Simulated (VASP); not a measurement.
# Cu5C2 in VASP: a series of runs

One slab, Cu5C2, is run at these levels: vdW-DF, vdW-DF2, optB88-vdW, optB86b-vdW, rev-vdW-DF2; tasks: single point.

All numbers are computed with VASP 6.6.1; they aren't measurements. Logs are shortened: lines on timing, memory, paths and dates and some standing lists are left out, and cuts for length are marked.

**1. The structure**

The cell holds a slab with vacuum, 7 atoms: a = 2.556 Å, b = 2.556 Å, c = 24.248 Å, α = 90.00°, β = 90.00°, γ = 120.00°.

The cell was built by a generator and needn't be a form met in nature.

**2. Single point, vdW-DF**

Contents of INCAR:

```
SYSTEM = Cu5C2
  PREC = Accurate
  ENCUT = 520
  EDIFF = 1E-6
  ISMEAR = -1
  SIGMA = 0.05
  LREAL = .FALSE.
  LASPH = .TRUE.
  NELM = 60
  ALGO = Normal
  ISIF = 2
  LWAVE = .FALSE.
  LCHARG = .FALSE.
  GGA = RE
  LUSE_VDW = .TRUE.
  AGGAC = 0.0
```

Contents of KPOINTS:

```
Automatic mesh
0
G
  12 12 1
  0 0 0
```

Contents of POSCAR:

```
Cu5C2
1.0
    2.5560000000      0.0000000000      0.0000000000
   -1.2780000000      2.2135609321      0.0000000000
    0.0000000000      0.0000000000     24.2480000000
Cu C
5 2
Direct
    0.0000000000      0.0000000000      0.2680633454
    0.3333333333      0.6666666667      0.3541322996
    0.6666666667      0.3333333333      0.4402012537
    0.0000000000      0.0000000000      0.5262702079
    0.3333333333      0.6666666667      0.6123391620
    0.3333333333      0.6666666667      0.7319366546
    0.6666666667      0.3333333333      0.7319366546
```

Potentials or basis: VASP PAW PBE potentials, release 64 (Cu, C).

Run with:

```console
$ cat potpaw_PBE.64/Cu/POTCAR potpaw_PBE.64/C/POTCAR > POTCAR
$ mpirun -np 1 vasp_std > vasp.out
```

OUTCAR:

```text
SYSTEM = Cu5C2
   PREC = Accurate
   ENCUT = 520
   EDIFF = 1E-6
   ISMEAR = -1
   LREAL = .FALSE.
   LASPH = .TRUE.
   NELM = 60
   ISIF = 2
   GGA = RE

 ion  position               nearest neighbor table
   1  0.000  0.000  0.268-   2 2.56   2 2.56   2 2.56
   2  0.333  0.667  0.354-   3 2.56   3 2.56   3 2.56   1 2.56   1 2.56   1 2.56
   3  0.667  0.333  0.440-   2 2.56   2 2.56   2 2.56   4 2.56   4 2.56   4 2.56
   4  0.000  0.000  0.526-   5 2.56   5 2.56   5 2.56   3 2.56   3 2.56   3 2.56
   5  0.333  0.667  0.612-   4 2.56   4 2.56   4 2.56
   6  0.333  0.667  0.732-   7 1.48   7 1.48   7 1.48
   7  0.667  0.333  0.732-   6 1.48   6 1.48   6 1.48

  LATTYP: Found a hexagonal cell.
 ALAT       =     2.5560000000
 C/A-ratio  =     9.4866979656

  Lattice vectors:

 A1 = (   2.5560000000,   0.0000000000,   0.0000000000)
 A2 = (  -1.2780000000,   2.2135609321,   0.0000000000)
 A3 = (   0.0000000000,   0.0000000000,  24.2480000000)

Analysis of symmetry for initial positions (statically):
=====================================================================
 Subroutine PRICEL returns:
 Original cell was already a primitive cell.

 Routine SETGRP: Setting up the symmetry group for a
 hexagonal supercell.

 Subroutine GETGRP returns: Found  6 space group operations
 (whereof  6 operations were pure point group operations)
 out of a pool of 24 trial point group operations.

The static configuration has the point symmetry C_3v.

Analysis of symmetry for dynamics (positions and initial velocities):
=====================================================================
 Subroutine PRICEL returns:
 Original cell was already a primitive cell.

 Routine SETGRP: Setting up the symmetry group for a
 hexagonal supercell.

 Subroutine GETGRP returns: Found  6 space group operations
 (whereof  6 operations were pure point group operations)
 out of a pool of 24 trial point group operations.

The dynamic configuration has the point symmetry C_3v.

 Subroutine INISYM returns: Found  6 space group operations
 (whereof  6 operations are pure point group operations),
 and found     1 'primitive' translations

----------------------------------------------------------------------------------------

                                     Primitive cell

  volume of cell :     137.1918

  direct lattice vectors                    reciprocal lattice vectors
     2.556000000  0.000000000  0.000000000     0.391236307  0.225880387  0.000000000
    -1.278000000  2.213560932  0.000000000     0.000000000  0.451760774  0.000000000
     0.000000000  0.000000000 24.248000000     0.000000000  0.000000000  0.041240515

  length of vectors
     2.556000000  2.556000000 24.248000000     0.451760774  0.451760774  0.041240515

  position of ions in fractional coordinates (direct lattice)
     0.000000000  0.000000000  0.268063345
     0.333333333  0.666666667  0.354132300
     0.666666667  0.333333333  0.440201254
     0.000000000  0.000000000  0.526270208
     0.333333333  0.666666667  0.612339162
     0.333333333  0.666666667  0.731936655
     0.666666667  0.333333333  0.731936655

  ion indices of the primitive-cell ions
   primitive index   ion index
                 1           1
                 2           2
                 3           3
                 4           4
                 5           5
                 6           6
                 7           7

----------------------------------------------------------------------------------------

 KPOINTS: Automatic mesh

Automatic generation of k-mesh.
 Grid dimensions read from file:
 generate k-points for:   12   12    1

 Generating k-lattice:

  Cartesian coordinates                     Fractional coordinates (reciprocal lattice)
     0.032603026  0.018823366  0.000000000     0.083333333  0.000000000  0.000000000
     0.000000000  0.037646731  0.000000000     0.000000000  0.083333333  0.000000000
     0.000000000  0.000000000  0.041240515     0.000000000  0.000000000  1.000000000

  Length of vectors
     0.037646731  0.037646731  0.041240515

  Shift w.r.t. Gamma in fractional coordinates (k-lattice)
     0.000000000  0.000000000  0.000000000

 Subroutine IBZKPT returns following result:
 ===========================================

 Found     19 irreducible k-points:

 Following reciprocal coordinates:
            Coordinates               Weight
  0.000000  0.000000  0.000000      1.000000
  0.083333 -0.000000  0.000000      6.000000
  0.166667 -0.000000  0.000000      6.000000
  0.250000 -0.000000  0.000000      6.000000
  0.333333  0.000000  0.000000      6.000000
  0.416667 -0.000000  0.000000      6.000000
[... 11 lines left out ...]
  0.333333  0.250000  0.000000     12.000000
  0.333333  0.333333  0.000000      2.000000
   k-points           NKPTS =     19   k-points in BZ     NKDIM =     19   number of bands    NBANDS=     37
   number of dos      NEDOS =    301   number of ions     NIONS =      7
   total plane-waves  NPLWV =  72000
   dimension x,y,z NGX =    20 NGY =   20 NGZ =  180
   dimension x,y,z NGXF=    40 NGYF=   40 NGZF=  360
   ions per type =               5   2
   NGX,Y,Z   is equivalent  to a cutoff of  13.01, 13.01, 12.34 a.u.
   NGXF,Y,Z  is equivalent  to a cutoff of  26.02, 26.02, 24.68 a.u.
 SYSTEM =  Cu5C2
   PREC   = accura    normal or accurate (medium, high low for compatibility)
   ISTART =      0    job   : 0-new  1-cont  2-samecut
   ICHARG =      2    charge: 1-file 2-atom 10-const
   ISPIN  =      1    spin polarized calculation?
   LNONCOLLINEAR =      F non collinear calculations
   LSORBIT =      F    spin-orbit coupling
   LASPH  =      T    aspherical Exc in radial PAW
   ENCUT  =  520.0 eV  38.22 Ry    6.18 a.u.   4.75  4.75 45.09*2*pi/ulx,y,z
   NELM   =     60;   NELMIN=  2; NELMDL= -5     # of ELM steps
   EDIFF  = 0.1E-05   stopping-criterion for ELM
   LREAL  =      F    real-space projection
   EDIFFG = 0.1E-04   stopping-criterion for IOM
   NSW    =      0    number of steps for IOM
   IBRION =     -1    ionic relax: 0-MD 1-quasi-New 2-CG
   NFREE  =      0    steps in history (QN), initial steepest desc. (CG)
   ISIF   =      2    stress and relaxation
   ISYM   =      2    0-nonsym 1-usesym 2-fastsym
   POTIM  = 0.5000    time-step for ionic-motion
   TEBEG  =    0.0;   TEEND  =   0.0 temperature during run
   PSTRESS=    0.0 pullay stress
   NELECT =      63.0000    total number of electrons
   NUPDOWN=      -1.0000    fix difference up-down
   EMIN   =  10.00;   EMAX   =-10.00  energy-range for DOS
   EFERMI =   0.00;   METHOD = LEGACY
   ISMEAR =    -1;   SIGMA  =   0.05  broadening in eV -4-tet -1-fermi 0-gaus
   EFERMI_NEDOS =   21; number of points for ismear=-14 and -15
   IALGO  =     38    algorithm
   IMIX   =      4    mixing-type and parameters
     AMIX     =   0.40;   BMIX     =  1.00
     AMIX_MAG =   1.60;   BMIX_MAG =  1.00
  volume/ion in A,a.u.               =      19.60       132.26
  Fermi-wavevector in a.u.,A,eV,Ry     =   1.263026  2.386773 21.704483  1.595234
  Thomas-Fermi vector in A             =   2.396404
   LORBIT       =      0    0 simple, 1 ext, 2 COOP (PROOUT), +10 PAW based schemes
   GGA     = RE    functional components
   LHFCALC =     F    Hartree Fock is set to
   AEXX    =    0.0000 exact exchange contribution
   IVDW_NL    =     1    kernel type
   BPARAM     = 6.3000
   IVDW    =     0    specifies the selected vdW correction
   LEPSILON=     F    determine dielectric tensor
   LRPA    =     F    only Hartree local field effects (RPA)
 non-spin polarized calculation
  energy-cutoff  :      520.00
  volume of cell :      137.19
 maximum number of plane-waves:      3713
 NGX is ok and might be reduce to    20
   NGX =  9   NGY =  9   NGZ = 91

 number of electron      63.0000005 magnetization

 Free energy of the ion-electron system (eV)
  ---------------------------------------------------
  ext. energy  EPLUGINS =         0.00000000
  ---------------------------------------------------
  free energy    TOTEN  =       -14.37102137 eV

  energy without entropy =      -14.35592155  energy(sigma->0) =      -14.36347146

 E-fermi :   2.0690     XC(G=0):  -7.6889

 val. band max:        2.0204359551   @ k =   0.1667   0.1667   0.0000
 cond. band min:       2.1045479337   @ k =   0.2500   0.0833   0.0000
 fundamental gap:      0.0841119786
 Fermi energy:         2.0689907492

 k-point     1 :       0.0000    0.0000    0.0000
  band No.  band energies     occupation
      1     -17.3364      2.00000
      2      -6.8904      2.00000
      3      -6.2268      2.00000
      4      -5.7026      2.00000
      5      -4.5965      2.00000
      6      -3.4598      2.00000
[... 29 lines left out ...]
     36       4.8475      0.00000
     37       5.6012      0.00000

 k-point     2 :       0.0833   -0.0000    0.0000
  band No.  band energies     occupation
      1     -17.1831      2.00000
      2      -6.6682      2.00000
      3      -6.0205      2.00000
      4      -5.5091      2.00000
      5      -4.3981      2.00000
      6      -3.2806      2.00000
[... 29 lines left out ...]
     36       5.0522      0.00000
     37       5.8077      0.00000

 k-point     3 :       0.1667   -0.0000    0.0000
  band No.  band energies     occupation
      1     -16.7254      2.00000
      2      -6.0187      2.00000
      3      -5.4221      2.00000
      4      -4.9415      2.00000
      5      -3.9918      2.00000
      6      -3.8435      2.00000
[... 29 lines left out ...]
     36       5.6641      0.00000
     37       6.4262      0.00000
[... 561 lines left out ...]
 k-point    18 :       0.3333    0.2500    0.0000
  band No.  band energies     occupation
      1     -12.0903      2.00000
      2     -10.2795      2.00000
      3      -7.6980      2.00000
      4      -2.1681      2.00000
      5      -2.1540      2.00000
      6      -1.9971      2.00000
[... 29 lines left out ...]
     36       7.1061      0.00000
     37       8.0941      0.00000

 k-point    19 :       0.3333    0.3333    0.0000
  band No.  band energies     occupation
      1     -10.9966      2.00000
      2     -10.9910      2.00000
      3      -8.3813      2.00000
      4      -1.9447      2.00000
      5      -1.9058      2.00000
      6      -1.8905      2.00000
[... 29 lines left out ...]
     36       6.4809      0.00000
     37       7.4354      0.00000

------------------------ aborting loop because EDIFF is reached ----------------------------------------

  FORCE on cell =-STRESS in cart. coord.  units (eV):
  Direction    XX          YY          ZZ          XY          YZ          ZX
  --------------------------------------------------------------------------------------
  -------------------------------------------------------------------------------------
  Total       -0.9313799     -0.9313799      2.9393102      0.0000000      0.0000000      0.0000000
  in kB      -10.8770010    -10.8770010     34.3263597      0.0000000      0.0000000      0.0000000
  external PRESSURE =       4.1907859 kB  Pullay stress =       0.0000000 kB

 VOLUME and BASIS-vectors are now :
 -----------------------------------------------------------------------------
  energy-cutoff  :      520.00
  volume of cell :      137.19
      direct lattice vectors                 reciprocal lattice vectors
     2.556000000  0.000000000  0.000000000     0.391236307  0.225880387  0.000000000
    -1.278000000  2.213560932  0.000000000     0.000000000  0.451760774  0.000000000
     0.000000000  0.000000000 24.248000000     0.000000000  0.000000000  0.041240515

 POSITION                                       TOTAL-FORCE (eV/Angst)
 -----------------------------------------------------------------------------------
      0.00000      0.00000      6.50000        -0.000000      0.000000     -0.302584
     -0.00000      1.47571      8.58700        -0.000000      0.000000      0.031000
      1.27800      0.73785     10.67400         0.000000     -0.000000      0.021498
      0.00000      0.00000     12.76100         0.000000      0.000000      0.000022
     -0.00000      1.47571     14.84800         0.000000     -0.000000     -0.004042
     -0.00000      1.47571     17.74800         0.000000      0.000000      0.078936
      1.27800      0.73785     17.74800         0.000000      0.000000      0.175169
 -----------------------------------------------------------------------------------
    total drift:                                0.000002     -0.000000     -0.001714

  FREE ENERGIE OF THE ION-ELECTRON SYSTEM (eV)
  ---------------------------------------------------
  free  energy   TOTEN  =       -14.3710213660 eV

  energy  without entropy=      -14.3559215533  energy(sigma->0) =      -14.36347146

Total vdW correction in eV:     12.0062980
```

It took 5 min on 1 thread of Intel Xeon 6975P-C (Granite Rapids), shared host; peak memory 0.66 GiB.

What came out:

* Free energy: -14.3710 eV
* Largest force: 0.303 eV/Å
* Band gap on the k mesh: none (metal or under the smearing width)

Forces on the atoms (eV/Å):
```
Cu   0.000  0.000 -0.303
Cu   0.000  0.000  0.031
Cu   0.000  0.000  0.021
Cu   0.000  0.000  0.000
Cu   0.000  0.000 -0.004
C    0.000  0.000  0.079
C    0.000  0.000  0.175
```

Caveat: the PAW data sets were made with another functional, which shifts forces and pressure a little.

[end of part 1 of 3]
